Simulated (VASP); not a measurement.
# Zr2CCl2 in VASP: a series of runs, part 2 of 2

VASP 6.6.1. The steps go on from the part before.

### Step 3. Single point, PBE+D3(BJ)

Contents of INCAR:

```
  PREC = Accurate
  ENCUT = 520
  EDIFF = 1E-6
  ISMEAR = 0
  SIGMA = 0.1
  LREAL = F
  LASPH = T
  NELM = 100
  ALGO = Fast
  ISIF = 2
  LWAVE = F
  LCHARG = T
  LDIPOL = T
  IDIPOL = 3
  DIPOL = 0.5 0.5 0.468
  GGA = PE
  IVDW = 12
  LELF = T
  LVHAR = T
  LVACPOTAV = T
  NBANDS = 29
```

Contents of KPOINTS:

```
regular mesh
0
Gamma
  12 12 1
```

Contents of POSCAR:

```
Zr2CCl2
1.0
    3.4090159414      0.0000000000      0.0000000000
   -1.7045079707      2.9522944071      0.0000000000
    0.0000000000      0.0000000000     36.3616797528
Zr C Cl
2 1 2
Direct
    0.3333333333      0.6666666667      0.5004498973
    0.6666666667      0.3333333333      0.4346004147
    0.0000000000      0.0000000000      0.4675251560
    0.6666666667      0.3333333333      0.5497131755
    0.3333333333      0.6666666667      0.3853371366
```

Potentials or basis: VASP PAW PBE potentials, release 64 (Zr_sv, C, Cl).

Launch:

```
$ cat potpaw_PBE.64/Zr_sv/POTCAR potpaw_PBE.64/C/POTCAR potpaw_PBE.64/Cl/POTCAR > POTCAR
$ mpirun -np 1 vasp_std > vasp.out
```

OUTCAR:

```text
PREC = Accurate
   ENCUT = 520
   EDIFF = 1E-6
   ISMEAR = 0
   LREAL = F
   LASPH = T
   NELM = 100
   ISIF = 2
   GGA = PE
   IVDW = 12
 IVDW          = 12

 ion  position               nearest neighbor table
   1  0.333  0.667  0.500-   3 2.30   3 2.30   3 2.30   4 2.66   4 2.66   4 2.66   2 3.10   2 3.10
                             2 3.10
   2  0.667  0.333  0.435-   3 2.30   3 2.30   3 2.30   5 2.66   5 2.66   5 2.66   1 3.10   1 3.10
                             1 3.10
   3  0.000  0.000  0.468-   1 2.30   2 2.30   1 2.30   2 2.30   2 2.30   1 2.30
   4  0.667  0.333  0.550-   1 2.66   1 2.66   1 2.66
   5  0.333  0.667  0.385-   2 2.66   2 2.66   2 2.66

  LATTYP: Found a hexagonal cell.
 ALAT       =     3.4090159414
 C/A-ratio  =    10.6663272856

  Lattice vectors:

 A1 = (   3.4090159414,   0.0000000000,   0.0000000000)
 A2 = (  -1.7045079707,   2.9522944071,   0.0000000000)
 A3 = (   0.0000000000,   0.0000000000,  36.3616797528)

Analysis of symmetry for initial positions (statically):
=====================================================================
 Subroutine PRICEL returns:
 Original cell was already a primitive cell.

 Routine SETGRP: Setting up the symmetry group for a
 hexagonal supercell.

 Subroutine GETGRP returns: Found 12 space group operations
 (whereof  6 operations were pure point group operations)
 out of a pool of 24 trial point group operations.

The static configuration has the point symmetry C_3v.
 The point group associated with its full space group is D_3d.

Analysis of symmetry for dynamics (positions and initial velocities):
=====================================================================
 Subroutine PRICEL returns:
 Original cell was already a primitive cell.

 Routine SETGRP: Setting up the symmetry group for a
 hexagonal supercell.

 Subroutine GETGRP returns: Found 12 space group operations
 (whereof  6 operations were pure point group operations)
[... 127 lines left out ...]
   LORBIT       =      0    0 simple, 1 ext, 2 COOP (PROOUT), +10 PAW based schemes
   GGA     = PE    functional components
   LHFCALC =     F    Hartree Fock is set to
   AEXX    =    0.0000 exact exchange contribution
   IVDW    =    12    specifies the selected vdW correction
   LEPSILON=     F    determine dielectric tensor
   LRPA    =     F    only Hartree local field effects (RPA)
 non-spin polarized calculation
 RMM-DIIS sequential band-by-band and
 Gauss-broadening in eV      SIGMA  =   0.10
  energy-cutoff  :      520.00
  volume of cell :      365.96
 maximum number of plane-waves:      9913
 NGX is ok and might be reduce to    28
   NGX = 13   NGY = 13   NGZ =135

 number of electron      41.9999999 magnetization

 dipolmoment           0.000000      0.000000     -0.000003 electrons x Angstroem

 Free energy of the ion-electron system (eV)
  ---------------------------------------------------
  ext. energy  EPLUGINS =         0.00000000
  ---------------------------------------------------
  free energy    TOTEN  =       -37.48588327 eV

  energy without entropy =      -37.48140445  energy(sigma->0) =      -37.48364386

 E-fermi :  -1.3092     XC(G=0):  -2.8385

 val. band max:       -1.4720262833   @ k =   0.3333   0.2500   0.0000
 cond. band min:      -1.2835805960   @ k =   0.1667   0.1667   0.0000
 fundamental gap:      0.1884456873
 Fermi energy:        -1.3092179619

 k-point     1 :       0.0000    0.0000    0.0000
  band No.  band energies     occupation
      1     -50.6093      2.00000
      2     -50.4999      2.00000
      3     -29.1030      2.00000
      4     -28.4723      2.00000
      5     -28.4497      2.00000
      6     -28.4497      2.00000
[... 597 lines left out ...]
     28       3.8702      0.00000
     29       4.4044      0.00000

------------------------ aborting loop because EDIFF is reached ----------------------------------------

 Edisp (eV)   -1.43575

 E8    (eV) :    -0.6598

  FORCE on cell =-STRESS in cart. coord.  units (eV):
  Direction    XX          YY          ZZ          XY          YZ          ZX
  --------------------------------------------------------------------------------------
  -------------------------------------------------------------------------------------
  Total       0.05151     0.05151    -0.01639    -0.00000     0.00000     0.00000
  in kB       0.22549     0.22549    -0.07176    -0.00000     0.00000     0.00000
  external pressure =        0.13 kB  Pullay stress =        0.00 kB

 VOLUME and BASIS-vectors are now :
 -----------------------------------------------------------------------------
  energy-cutoff  :      520.00
  volume of cell :      365.96
      direct lattice vectors                 reciprocal lattice vectors
     3.409015941  0.000000000  0.000000000     0.293339784  0.169359803  0.000000000
    -1.704507971  2.952294407  0.000000000     0.000000000  0.338719607  0.000000000
     0.000000000  0.000000000 36.361679753     0.000000000  0.000000000  0.027501480

 POSITION                                       TOTAL-FORCE (eV/Angst)
 -----------------------------------------------------------------------------------
     -0.00000      1.96820     18.19720        -0.000000      0.000000     -0.010582
      1.70451      0.98410     15.80280         0.000000     -0.000000      0.010582
      0.00000      0.00000     17.00000         0.000000      0.000000     -0.000000
      1.70451      0.98410     19.98849         0.000000      0.000000      0.008391
     -0.00000      1.96820     14.01151        -0.000000     -0.000000     -0.008391
 -----------------------------------------------------------------------------------
    total drift:                                0.000000     -0.000000     -0.000052

  FREE ENERGIE OF THE ION-ELECTRON SYSTEM (eV)
  ---------------------------------------------------
  free  energy   TOTEN  =       -38.9216367188 eV

  energy  without entropy=      -38.9171578985  energy(sigma->0) =      -38.91939731

 vacuum level on the upper side and lower side of the slab         2.965         2.965
```

OSZICAR:

```text
N       E                     dE             d eps       ncg     rms          rms(c)
DAV:   1     0.419273810335E+03    0.41927E+03   -0.18564E+04  1286   0.113E+03
DAV:   2     0.894100703466E+01   -0.41033E+03   -0.40156E+03  1492   0.302E+02
DAV:   3    -0.407192049994E+02   -0.49660E+02   -0.49255E+02  1626   0.970E+01
[... 19 lines left out ...]
RMM:  23    -0.374858759695E+02   -0.81618E-05   -0.39942E-05  1492   0.206E-02    0.110E-03
RMM:  24    -0.374858796535E+02   -0.36840E-05   -0.23898E-05  1487   0.170E-02    0.656E-04
RMM:  25    -0.374858814915E+02   -0.18380E-05   -0.15984E-05  1333   0.139E-02    0.101E-03
RMM:  26    -0.374858823876E+02   -0.89603E-06   -0.11097E-05  1247   0.117E-02    0.225E-03
RMM:  27    -0.374858832718E+02   -0.88424E-06   -0.73961E-06  1205   0.998E-03
   1 F= -.38921637E+02 E0= -.38919397E+02  d E =-.447882E-02
```

stdout:

```text
POSCAR found type information on POSCAR ZrC Cl
 POSCAR found :  3 types and       5 ions
 scaLAPACK will be used
 LDA part: xc-table for (Slater+PW92), standard interpolation
 POSCAR, INCAR and KPOINTS ok, starting setup
 FFT: planning ... GRIDC
 FFT: planning ... GRID_SOFT
 FFT: planning ... GRID
 WAVECAR not read
 entering main loop
WARNING in EDDRMM: call to ZHEGV failed, returncode =   8  4     24
WARNING in EDDRMM: call to ZHEGV failed, returncode =   8  4      8
 -----------------------------------------------------------------------------
|                                                                             |
|           W    W    AA    RRRRR   N    N  II  N    N   GGGG   !!!           |
|           W    W   A  A   R    R  NN   N  II  NN   N  G    G  !!!           |
|           W    W  A    A  R    R  N N  N  II  N N  N  G       !!!           |
|           W WW W  AAAAAA  RRRRR   N  N N  II  N  N N  G  GGG   !            |
|           WW  WW  A    A  R   R   N   NN  II  N   NN  G    G                |
|           W    W  A    A  R    R  N    N  II  N    N   GGGG   !!!           |
|                                                                             |
|     Did not find any points to average over, which means that no vacuum     |
|     field-free region was found. Please increase the size of  your cell     |
|     in the dimension of the dipole correction to obtain accurate            |
|     workfunction values.                                                    |
|                                                                             |
 -----------------------------------------------------------------------------
```

It took 8 min on 1 thread of Intel Xeon 6975P-C (Granite Rapids), shared host; peak memory 0.61 GiB.

What came out:

```yaml
Free_energy: -38.9216 eV
Largest_force: 0.011 eV/Å
Band_gap_on_the_k_mesh: none (metal or under the smearing width)
Dispersion_energy_per_atom: -0.287 eV
Work_function_of_the_upper_face: 4.27 eV
Work_function_of_the_lower_face: 4.27 eV
```

Forces in eV/Å, atoms in the order of the input:
```
Zr   0.000  0.000 -0.011
Zr   0.000  0.000  0.011
C    0.000  0.000  0.000
Cl   0.000  0.000  0.008
Cl   0.000  0.000 -0.008
```

### Step 4. Single point, PBE+D3(BJ)

This run uses another cell than the first one, of 64.74 Å³/atom, 0.884 times its volume.

Contents of INCAR:

```
  ALGO = Normal
  DIPOL = 0.5 0.5 0.500
  EDIFF = 1E-7
  ENCUT = 520
  GGA = PE
  IDIPOL = 3
  ISIF = 2
  ISMEAR = 0
  IVDW = 12
  LASPH = True
  LCHARG = False
  LDIPOL = True
  LREAL = False
  LWAVE = False
  NBANDS = 29
  NELM = 100
  PREC = Accurate
  SIGMA = 0.1
```

Contents of KPOINTS:

```
k-points
0
Gamma
  6 6 1
```

Contents of POSCAR:

```
Zr2CCl2
1.0
    3.3157000000      0.0000000000      0.0000000000
   -1.6578500000      2.8714804313      0.0000000000
    0.0000000000      0.0000000000     34.0000000000
Zr C Cl
2 1 2
Direct
    0.3333333333      0.6666666667      0.5393239016
    0.6666666667      0.3333333333      0.4606760984
    0.0000000000      0.0000000000      0.5000000000
    0.6666666667      0.3333333333      0.5923652923
    0.3333333333      0.6666666667      0.4076347077
```

Potentials or basis: VASP PAW PBE potentials, release 64 (Zr_sv, C, Cl).

Launch:

```
$ cat potpaw_PBE.64/Zr_sv/POTCAR potpaw_PBE.64/C/POTCAR potpaw_PBE.64/Cl/POTCAR > POTCAR
$ mpirun -np 1 vasp_std > vasp.out
```

OUTCAR:

```text
EDIFF = 1E-7
   ENCUT = 520
   GGA = PE
   ISIF = 2
   ISMEAR = 0
   IVDW = 12
   LASPH = True
   LREAL = False
   NELM = 100
   PREC = Accurate
 IVDW          = 12

 ion  position               nearest neighbor table
   1  0.333  0.667  0.539-   3 2.34   3 2.34   3 2.34   4 2.63   4 2.63   4 2.63   2 3.29   2 3.29
                             2 3.29
   2  0.667  0.333  0.461-   3 2.34   3 2.34   3 2.34   5 2.63   5 2.63   5 2.63   1 3.29   1 3.29
                             1 3.29
   3  0.000  0.000  0.500-   1 2.34   2 2.34   1 2.34   2 2.34   2 2.34   1 2.34
   4  0.667  0.333  0.592-   1 2.63   1 2.63   1 2.63
   5  0.333  0.667  0.408-   2 2.63   2 2.63   2 2.63

  LATTYP: Found a hexagonal cell.
 ALAT       =     3.3157000000
 C/A-ratio  =    10.2542449558

  Lattice vectors:

 A1 = (   3.3157000000,   0.0000000000,   0.0000000000)
 A2 = (  -1.6578500000,   2.8714804313,   0.0000000000)
 A3 = (   0.0000000000,   0.0000000000,  34.0000000000)

Analysis of symmetry for initial positions (statically):
=====================================================================
 Subroutine PRICEL returns:
 Original cell was already a primitive cell.

 Routine SETGRP: Setting up the symmetry group for a
 hexagonal supercell.

 Subroutine GETGRP returns: Found 12 space group operations
 (whereof 12 operations were pure point group operations)
 out of a pool of 24 trial point group operations.

The static configuration has the point symmetry D_3d.

Analysis of symmetry for dynamics (positions and initial velocities):
=====================================================================
 Subroutine PRICEL returns:
 Original cell was already a primitive cell.

 Routine SETGRP: Setting up the symmetry group for a
 hexagonal supercell.

 Subroutine GETGRP returns: Found 12 space group operations
 (whereof 12 operations were pure point group operations)
 out of a pool of 24 trial point group operations.

The dynamic configuration has the point symmetry D_3d.

[... 112 lines left out ...]
   LHFCALC =     F    Hartree Fock is set to
   AEXX    =    0.0000 exact exchange contribution
   IVDW    =    12    specifies the selected vdW correction
   LEPSILON=     F    determine dielectric tensor
   LRPA    =     F    only Hartree local field effects (RPA)
 non-spin polarized calculation
 Gauss-broadening in eV      SIGMA  =   0.10
  energy-cutoff  :      520.00
  volume of cell :      323.71
 maximum number of plane-waves:      8754
 NGX is ok and might be reduce to    28
   NGX = 13   NGY = 13   NGZ =127

 number of electron      42.0000002 magnetization

 dipolmoment           0.000000      0.000000     -0.000000 electrons x Angstroem

 Free energy of the ion-electron system (eV)
  ---------------------------------------------------
  ext. energy  EPLUGINS =         0.00000000
  ---------------------------------------------------
  free energy    TOTEN  =       -37.18831056 eV

  energy without entropy =      -37.17974036  energy(sigma->0) =      -37.18402546

 E-fermi :  -0.7950     XC(G=0):  -3.1719

 val. band max:       -1.1582556233   @ k =   0.0000   0.0000   0.0000
 cond. band min:      -0.7645046626   @ k =   0.1667   0.1667   0.0000
 fundamental gap:      0.3937509607
 Fermi energy:        -0.7949617896

 k-point     1 :       0.0000    0.0000    0.0000
  band No.  band energies     occupation
      1     -50.0876      2.00000
      2     -50.0333      2.00000
      3     -28.4925      2.00000
      4     -28.0566      2.00000
      5     -27.8621      2.00000
      6     -27.8621      2.00000
[... 213 lines left out ...]
     28       4.2464      0.00000
     29       4.2464      0.00000

------------------------ aborting loop because EDIFF is reached ----------------------------------------

 vacuum level on the upper side and lower side of the slab       (xc-potential included)        -0.082        -0.082

 Edisp (eV)   -1.46843

 E8    (eV) :    -0.6738

  FORCE on cell =-STRESS in cart. coord.  units (eV):
  Direction    XX          YY          ZZ          XY          YZ          ZX
  --------------------------------------------------------------------------------------
  -------------------------------------------------------------------------------------
  Total       1.54501     1.54501    -4.77843     0.00000     0.00000    -0.00000
  in kB       7.64684     7.64684   -23.65025     0.00000     0.00000    -0.00000
  external pressure =       -2.79 kB  Pullay stress =        0.00 kB

 VOLUME and BASIS-vectors are now :
 -----------------------------------------------------------------------------
  energy-cutoff  :      520.00
  volume of cell :      323.71
      direct lattice vectors                 reciprocal lattice vectors
     3.315700000  0.000000000  0.000000000     0.301595440  0.174126208  0.000000000
    -1.657850000  2.871480431  0.000000000     0.000000000  0.348252417  0.000000000
     0.000000000  0.000000000 34.000000000     0.000000000  0.000000000  0.029411765

 POSITION                                       TOTAL-FORCE (eV/Angst)
 -----------------------------------------------------------------------------------
     -0.00000      1.91432     18.33701         0.000000      0.000000     -2.216208
      1.65785      0.95716     15.66299        -0.000000     -0.000000      2.216208
      0.00000      0.00000     17.00000        -0.000000      0.000000      0.000000
      1.65785      0.95716     20.14042        -0.000000     -0.000000      0.191029
     -0.00000      1.91432     13.85958         0.000000      0.000000     -0.191029
 -----------------------------------------------------------------------------------
    total drift:                                0.000000     -0.000000      0.000000

  FREE ENERGIE OF THE ION-ELECTRON SYSTEM (eV)
  ---------------------------------------------------
  free  energy   TOTEN  =       -38.6567438320 eV

  energy  without entropy=      -38.6481736352  energy(sigma->0) =      -38.65245873

 vacuum level on the upper side and lower side of the slab         3.268         3.268
```

Run time: 1.7 min. Hardware: 1 thread of Intel Xeon 6975P-C (Granite Rapids), shared host; peak memory 0.49 GiB.

What came out:

```yaml
Free_energy: -38.6567 eV
Largest_force: 2.216 eV/Å
Band_gap_on_the_k_mesh: none (metal or under the smearing width)
Dispersion_energy_per_atom: -0.294 eV
```

Forces in eV/Å, atoms in the order of the input:
```
Zr   0.000  0.000 -2.216
Zr   0.000  0.000  2.216
C    0.000  0.000  0.000
Cl   0.000  0.000  0.191
Cl   0.000  0.000 -0.191
```

Caveat: the k mesh is coarse (spacing up to 0.36 Å⁻¹), so the values aren't converged.

### Step 5. Overview

| cell | k mesh | mesh quality | gap on the mesh (eV) | largest force (eV/Å) |
| --- | --- | --- | --- | --- |
| P-3m1, 73.24 Å³/atom | 12 × 12 × 1 | not flagged | none | 0.01 |
| P-3m1, 73.19 Å³/atom | 12 × 12 × 1 | not flagged | none | 0.01 |
| P-3m1, 64.74 Å³/atom | 6 × 6 × 1 | coarse | none | 2.22 |

Alike in all rows: task single point; level PBE+D3(BJ); potentials or basis VASP PAW PBE potentials, release 64 (Zr_sv, C, Cl); no spin polarisation; cutoff (eV) 520; smearing gaussian 0.1 eV.

Caveats: some runs use coarse meshes.

Total energies depend on the potentials used, so only differences within one code and one set of settings carry meaning.
